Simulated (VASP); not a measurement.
A VASP calculation is set up with these files.

File KPOINTS:
```
Automatic mesh
0
Gamma
8 8 8
0 0 0
```

**POSCAR**
```
AlAs
1
    0.0000000000     2.8235741940     2.8235741940
    2.8235741940     0.0000000000     2.8235741940
    2.8235741940     2.8235741940     0.0000000000
Al As
1 1
Direct
  0.0000000000   0.0000000000   0.0000000000
  0.2500000000   0.2500000000   0.2500000000
```

### INCAR
```
ALGO=Normal
EDIFF=1E-7
ENCUT=480
ISIF=2
ISMEAR=0
LASPH=.True.
LCHARG=.False.
LMAXMIX=4
LMIXTAU=.True.
LREAL=.False.
LWAVE=.False.
METAGGA=R2SCAN
NELM=100
PREC=Accurate
SIGMA=0.05
SYSTEM=AlAs
```

POTCAR, in this order: Al As (PBE.64 set). Program: vasp_std.

Q: Write an equivalent input for the unnamed code.

A: One equivalent input (not run):
Unnamed-code input:
```yaml
crystal:
  lattice:
    - [0.0000000, 2.8235742, 2.8235742]
    - [2.8235742, 0.0000000, 2.8235742]
    - [2.8235742, 2.8235742, 0.0000000]
  atoms:
    - { symbol: Al, position: [0.0000000, 0.0000000, 0.0000000] }
    - { symbol: As, position: [0.2500000, 0.2500000, 0.2500000] }
kpoints:
  mp_grid: { grid: [8, 8, 8] }
hamiltonian:
  xc: r2scan
  pseudopotentials: { kind: paw }
scf:
  occupations: { method: gaussian, width: 0.05 }
  max_iter: 100
output: { forces: true, stress: true, eigenvalues: true }
```
Limits of the translation: each code has its own PAW files, so the cut-off isn't converted (ENCUT is set for VASP's; basis.ecutwfc is left out, and the unnamed code then takes the one that its files recommend); the unnamed code stops its SCF on the density residual and VASP on the energy change (EDIFF).

The compound is AlAs in the zinc blende structure. This cell was strained or had an atom moved on purpose.
